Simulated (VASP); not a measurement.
# NbN in VASP: relaxation of the atoms with PBE

Aim: the relaxation of the atoms of NbN with PBE.

Program: VASP 6.6.1. These are calculated values, not measurements. Logs are shortened: lines on timing, memory, paths and dates and some standing lists are left out, and cuts for length are marked.

### Step 1. The cell of the first run

The cell holds a slab with vacuum, 4 atoms: a = 3.127 Å, b = 3.127 Å, c = 18.211 Å, α = 90.00°, β = 90.00°, γ = 90.00°.

### Step 2. Relaxation of the atoms, PBE

INCAR

```
PREC = Accurate
ENCUT = 520
EDIFF = 1E-7
ISMEAR = -1
SIGMA = 0.1
LREAL = F
LASPH = T
NELM = 120
ALGO = Normal
ISIF = 2
LWAVE = F
LCHARG = F
LDIPOL = T
IDIPOL = 3
DIPOL = 0.5 0.5 0.500
GGA = PE
IBRION = 2
NSW = 32
EDIFFG = -0.01
GGA_COMPAT = F
NELMIN = 4
NELMDL = -8
```

KPOINTS

```
Automatic mesh
0
Gamma
  13 13 1
```

POSCAR

```
NbN
1.0
    3.1267856457      0.0000000000      0.0000000000
    0.0000000000      3.1267856457      0.0000000000
    0.0000000000      0.0000000000     18.2110000000
Nb N
2 2
Direct
    0.0000000000      0.0000000000      0.4469508578
    0.5000000000      0.5000000000      0.5530491408
    0.5000000000      0.5000000000      0.4335767421
    0.0000000000      0.0000000000      0.5664232593
```

Potentials or basis: VASP PAW PBE potentials, release 64 (Nb_sv, N).

On the command line:

```console
cat potpaw_PBE.64/Nb_sv/POTCAR potpaw_PBE.64/N/POTCAR > POTCAR
mpirun -np 1 vasp_std > vasp.out
```

OUTCAR:

```text
PREC = Accurate
   ENCUT = 520
   EDIFF = 1E-7
   ISMEAR = -1
   LREAL = F
   LASPH = T
   NELM = 120
   ISIF = 2
   GGA = PE
   IBRION = 2
   NSW = 32
   EDIFFG = -0.01
   NELMIN = 4
   NELMDL = -8

 ion  position               nearest neighbor table
   1  0.000  0.000  0.447-   4 2.18   3 2.22   3 2.22   3 2.22   3 2.22   2 2.94   2 2.94   2 2.94
                             2 2.94
   2  0.500  0.500  0.553-   3 2.18   4 2.22   4 2.22   4 2.22   4 2.22   1 2.94   1 2.94   1 2.94
                             1 2.94
   3  0.500  0.500  0.434-   2 2.18   1 2.22   1 2.22   1 2.22   1 2.22
   4  0.000  0.000  0.566-   1 2.18   2 2.22   2 2.22   2 2.22   2 2.22

  LATTYP: Found a simple tetragonal cell.
 ALAT       =     3.1267856457
 C/A-ratio  =     5.8241920181

  Lattice vectors:

 A1 = (   3.1267856457,   0.0000000000,   0.0000000000)
 A2 = (   0.0000000000,   3.1267856457,   0.0000000000)
 A3 = (   0.0000000000,   0.0000000000,  18.2110000000)

Analysis of symmetry for initial positions (statically):
=====================================================================
 Subroutine PRICEL returns:
 Original cell was already a primitive cell.

 Routine SETGRP: Setting up the symmetry group for a
 simple tetragonal supercell.

 Subroutine GETGRP returns: Found 16 space group operations
 (whereof  8 operations were pure point group operations)
 out of a pool of 16 trial point group operations.

The static configuration has the point symmetry C_4v.
 The point group associated with its full space group is D_4h.

Analysis of symmetry for dynamics (positions and initial velocities):
=====================================================================
 Subroutine PRICEL returns:
 Original cell was already a primitive cell.

 Routine SETGRP: Setting up the symmetry group for a
 simple tetragonal supercell.

 Subroutine GETGRP returns: Found 16 space group operations
 (whereof  8 operations were pure point group operations)
 out of a pool of 16 trial point group operations.

The dynamic configuration has the point symmetry C_4v.
 The point group associated with its full space group is D_4h.

 Subroutine INISYM returns: Found 16 space group operations
 (whereof  8 operations are pure point group operations),
 and found     1 'primitive' translations

----------------------------------------------------------------------------------------

                                     Primitive cell

  volume of cell :     178.0451

  direct lattice vectors                    reciprocal lattice vectors
     3.126785646  0.000000000  0.000000000     0.319817254  0.000000000  0.000000000
     0.000000000  3.126785646  0.000000000     0.000000000  0.319817254  0.000000000
     0.000000000  0.000000000 18.211000000     0.000000000  0.000000000  0.054911866

  length of vectors
     3.126785646  3.126785646 18.211000000     0.319817254  0.319817254  0.054911866

  position of ions in fractional coordinates (direct lattice)
     0.000000000  0.000000000  0.446950858
     0.500000000  0.500000000  0.553049141
     0.500000000  0.500000000  0.433576742
     0.000000000  0.000000000  0.566423259

  ion indices of the primitive-cell ions
   primitive index   ion index
                 1           1
                 2           2
                 3           3
                 4           4

----------------------------------------------------------------------------------------

 KPOINTS: Automatic mesh

Automatic generation of k-mesh.
 Grid dimensions read from file:
 generate k-points for:   13   13    1

 Generating k-lattice:
[... 71 lines left out ...]
   TEBEG  =    0.0;   TEEND  =   0.0 temperature during run
   PSTRESS=    0.0 pullay stress
   NELECT =      36.0000    total number of electrons
   NUPDOWN=      -1.0000    fix difference up-down
   EMIN   =  10.00;   EMAX   =-10.00  energy-range for DOS
   EFERMI =   0.00;   METHOD = LEGACY
   ISMEAR =    -1;   SIGMA  =   0.10  broadening in eV -4-tet -1-fermi 0-gaus
   EFERMI_NEDOS =   21; number of points for ismear=-14 and -15
   IALGO  =     38    algorithm
   IMIX   =      4    mixing-type and parameters
     AMIX     =   0.40;   BMIX     =  1.00
     AMIX_MAG =   1.60;   BMIX_MAG =  1.00
  volume/ion in A,a.u.               =      44.51       300.38
  Fermi-wavevector in a.u.,A,eV,Ry     =   0.960872  1.815785 12.561926  0.923276
  Thomas-Fermi vector in A             =   2.090195
   LORBIT       =      0    0 simple, 1 ext, 2 COOP (PROOUT), +10 PAW based schemes
   GGA     = PE    functional components
   LHFCALC =     F    Hartree Fock is set to
   AEXX    =    0.0000 exact exchange contribution
   IVDW    =     0    specifies the selected vdW correction
   LEPSILON=     F    determine dielectric tensor
   LRPA    =     F    only Hartree local field effects (RPA)
 conjugate gradient relaxation of ions
 non-spin polarized calculation
  energy-cutoff  :      520.00
  volume of cell :      178.05
 maximum number of plane-waves:      4836
 NGX is ok and might be reduce to    24
   NGX = 11   NGY = 11   NGZ = 67

--------------------------------------- Ionic step        1  -------------------------------------------

 number of electron      36.0000002 magnetization

 Free energy of the ion-electron system (eV)
  ---------------------------------------------------
  ext. energy  EPLUGINS =         0.00000000
  ---------------------------------------------------
  free energy    TOTEN  =       -39.96498938 eV

  energy without entropy =      -39.88520282  energy(sigma->0) =      -39.92509610

------------------------ aborting loop because EDIFF is reached ----------------------------------------

  FORCE on cell =-STRESS in cart. coord.  units (eV):
  Direction    XX          YY          ZZ          XY          YZ          ZX
  --------------------------------------------------------------------------------------
  -------------------------------------------------------------------------------------
  Total       -6.7683768     -6.7683768     -0.0890014      0.0000000     -0.0000000      0.0000000
  in kB      -60.9067037    -60.9067037     -0.8008980      0.0000000     -0.0000000      0.0000000
  external PRESSURE =     -40.8714351 kB  Pullay stress =       0.0000000 kB

 VOLUME and BASIS-vectors are now :
 -----------------------------------------------------------------------------
  energy-cutoff  :      520.00
  volume of cell :      178.05
      direct lattice vectors                 reciprocal lattice vectors
     3.126785646  0.000000000  0.000000000     0.319817254  0.000000000  0.000000000
     0.000000000  3.126785646  0.000000000     0.000000000  0.319817254  0.000000000
     0.000000000  0.000000000 18.211000000     0.000000000  0.000000000  0.054911866

 POSITION                                       TOTAL-FORCE (eV/Angst)
 -----------------------------------------------------------------------------------
      0.00000      0.00000      8.13942        -0.000000      0.000000      0.005680
      1.56339      1.56339     10.07158         0.000000      0.000000     -0.005680
      1.56339      1.56339      7.89587        -0.000000      0.000000      0.012395
      0.00000      0.00000     10.31513        -0.000000     -0.000000     -0.012395
 -----------------------------------------------------------------------------------
    total drift:                                0.000000     -0.000000      0.000055

  FREE ENERGIE OF THE ION-ELECTRON SYSTEM (eV)
  ---------------------------------------------------
  free  energy   TOTEN  =       -39.9649893790 eV

  energy  without entropy=      -39.8852028153  energy(sigma->0) =      -39.92509610

--------------------------------------- Ionic step        2  -------------------------------------------

 number of electron      36.0000002 magnetization

 dipolmoment           0.000000      0.000000      0.000000 electrons x Angstroem

 Free energy of the ion-electron system (eV)
  ---------------------------------------------------
  ext. energy  EPLUGINS =         0.00000000
  ---------------------------------------------------
  free energy    TOTEN  =       -39.96500104 eV

  energy without entropy =      -39.88521429  energy(sigma->0) =      -39.92510766

 E-fermi :   0.8224     XC(G=0):  -4.2705

 val. band max:        0.8173642560   @ k =   0.3077   0.0000   0.0000
 cond. band min:       0.8483046293   @ k =   0.1538   0.1538   0.0000
 fundamental gap:      0.0309403732
 Fermi energy:         0.8224429486

 k-point     1 :       0.0000    0.0000    0.0000
  band No.  band energies     occupation
      1     -55.2064      2.00000
      2     -55.0400      2.00000
      3     -31.5172      2.00000
      4     -31.1881      2.00000
      5     -31.1881      2.00000
      6     -30.9704      2.00000
[... 589 lines left out ...]
     21       3.2115      0.00000
     22       3.3838      0.00000

 [... further k-points ...]

------------------------ aborting loop because EDIFF is reached ----------------------------------------

 vacuum level on the upper side and lower side of the slab       (xc-potential included)        -0.090        -0.090

  FORCE on cell =-STRESS in cart. coord.  units (eV):
  Direction    XX          YY          ZZ          XY          YZ          ZX
  --------------------------------------------------------------------------------------
  -------------------------------------------------------------------------------------
  Total       -6.7582436     -6.7582436     -0.0578095      0.0000000      0.0000000      0.0000000
  in kB      -60.8155183    -60.8155183     -0.5202115      0.0000000      0.0000000      0.0000000
  external PRESSURE =     -40.7170827 kB  Pullay stress =       0.0000000 kB

 VOLUME and BASIS-vectors are now :
 -----------------------------------------------------------------------------
  energy-cutoff  :      520.00
  volume of cell :      178.05
      direct lattice vectors                 reciprocal lattice vectors
     3.126785646  0.000000000  0.000000000     0.319817254  0.000000000  0.000000000
     0.000000000  3.126785646  0.000000000     0.000000000  0.319817254  0.000000000
     0.000000000  0.000000000 18.211000000     0.000000000  0.000000000  0.054911866

 POSITION                                       TOTAL-FORCE (eV/Angst)
 -----------------------------------------------------------------------------------
      3.12679      0.00000      8.13970         0.000000      0.000000     -0.002323
      1.56339      1.56339     10.07130        -0.000000      0.000000      0.002323
      1.56339      1.56339      7.89646        -0.000000      0.000000      0.005004
      3.12679      3.12679     10.31454        -0.000000     -0.000000     -0.005004
 -----------------------------------------------------------------------------------
    total drift:                                0.000000     -0.000000      0.000055

  FREE ENERGIE OF THE ION-ELECTRON SYSTEM (eV)
  ---------------------------------------------------
  free  energy   TOTEN  =       -39.9650010387 eV

  energy  without entropy=      -39.8852142857  energy(sigma->0) =      -39.92510766

 reached required accuracy - stopping structural energy minimisation

 vacuum level on the upper side and lower side of the slab         3.922         3.922
```

Wall time 7.4 min (1 thread of Oxide Virtual Turin-like, shared host); peak memory 0.29 GiB.

Results:

| Item | Value |
| --- | --- |
| Free energy | -39.9650 eV |
| Energy gained by relaxing | 0.0 meV/atom |
| Ionic steps | 2 |
| Largest force after relaxing | 0.005 eV/Å |
| Band gap on the k mesh | zero (bands 18 and 19 overlap by 1.68 eV) |

Forces in eV/Å, atoms in the order of the input:
```
Nb   0.000  0.000 -0.002
Nb   0.000  0.000  0.002
N    0.000  0.000  0.005
N    0.000  0.000 -0.005
```

Final structure:
```
Nb N
1.0
     3.12679    0.00000    0.00000
     0.00000    3.12679    0.00000
     0.00000    0.00000   18.21100
Nb N
2 2
Direct
  0.00000 0.00000 0.44697
  0.50000 0.50000 0.55303
  0.50000 0.50000 0.43361
  0.00000 0.00000 0.56639
```

Caveat: the highest band is partly filled, so the run has too few bands.

The gap in the log of VASP goes by the Fermi energy; the results here count the filled bands.